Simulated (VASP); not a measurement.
# VASP 6.6.1 run: KCdCl₃

INCAR

```
LREAL = .FALSE.
NSW = 0
EDIFF = 1E-7
LWAVE = .FALSE.
ISIF = 2
LASPH = .TRUE.
PREC = Accurate
NBANDS = 29
LCHARG = .FALSE.
NELM = 58
ENCUT = 520
GGA = PS
SIGMA = 0.02
IBRION = -1
ISMEAR = -1
```

KPOINTS

```
KPOINTS created by Atomic Simulation Environment
0
Gamma
6 6 6
0 0 0
```

POSCAR

```
K  Cd Cl
 1.0000000000000000
     5.1909087164597487    0.0000000000000000    0.0000000000000000
    -0.0000000000000000    5.1909087164597487    0.0000000000000000
     0.0000000000000000    0.0000000000000000    5.1909087164597487
 K   Cd  Cl
   1   1   3
Cartesian
 -0.0000000000000000  0.0000000000000000  0.0000000000000000
  2.5954543582298744  2.5954543582298744  2.5954543582298744
  2.5954543582298744  2.5954543582298744  0.0000000000000000
  2.5954543582298744  0.0000000000000000  2.5954543582298744
  0.0000000000000000  2.5954543582298744  2.5954543582298744
```

The recommended PBE PAW datasets give the neutral cell 42 valence electrons.

Command

```
mpirun -np 1 vasp_std
```

Question: Predict the outcome of this run.

Answer: It converged. Results: gap between bands v and c on the k mesh 1.69 eV; least direct gap on the k mesh 2.43 eV; pressure -0.6 GPa. Band v is the last that the valence electrons fill when counted band by band, and c is the next.

OSZICAR

```
N       E                     dE             d eps       ncg     rms          rms(c)
DAV:   1     0.307237645172E+03    0.30724E+03   -0.19538E+04  1160   0.130E+03
DAV:   2     0.610739077422E+01   -0.30113E+03   -0.29253E+03  1454   0.310E+02
DAV:   3    -0.156232898558E+02   -0.21731E+02   -0.21661E+02  1435   0.810E+01
DAV:   4    -0.162227194751E+02   -0.59943E+00   -0.59873E+00  1975   0.114E+01
DAV:   5    -0.162271037636E+02   -0.43843E-02   -0.43839E-02  1527   0.940E-01    0.857E+00
DAV:   6    -0.153959571633E+02    0.83115E+00   -0.15821E+00  1521   0.128E+01    0.705E+00
DAV:   7    -0.153121280698E+02    0.83829E-01   -0.59829E-01  1456   0.448E+00    0.364E+00
DAV:   8    -0.153125690082E+02   -0.44094E-03   -0.12139E-01  1464   0.299E+00    0.716E-01
DAV:   9    -0.153105440888E+02    0.20249E-02   -0.30476E-02  1472   0.169E+00    0.350E-01
DAV:  10    -0.153101806311E+02    0.36346E-03   -0.38226E-03  1464   0.551E-01    0.613E-02
DAV:  11    -0.153102303834E+02   -0.49752E-04   -0.32229E-04  1464   0.127E-01    0.391E-02
DAV:  12    -0.153102562289E+02   -0.25845E-04   -0.74534E-05  1472   0.470E-02    0.106E-02
DAV:  13    -0.153102562987E+02   -0.69835E-07   -0.46021E-06  1542   0.145E-02    0.669E-03
DAV:  14    -0.153102562681E+02    0.30593E-07   -0.49314E-07  1496   0.457E-03
   1 F= -.15310256E+02 E0= -.15310256E+02  d E =-.177391E-11
```

On sound settings PBE gives a gap of 1.85 eV on its mesh and a pressure of 1.3 GPa for the intended cell.

Cost: the VASP run behind this (5 atoms in its input) took 56 s (wall time) on one MPI rank of Intel Xeon Platinum 8488C. The host was shared with other jobs, which can slow a run.
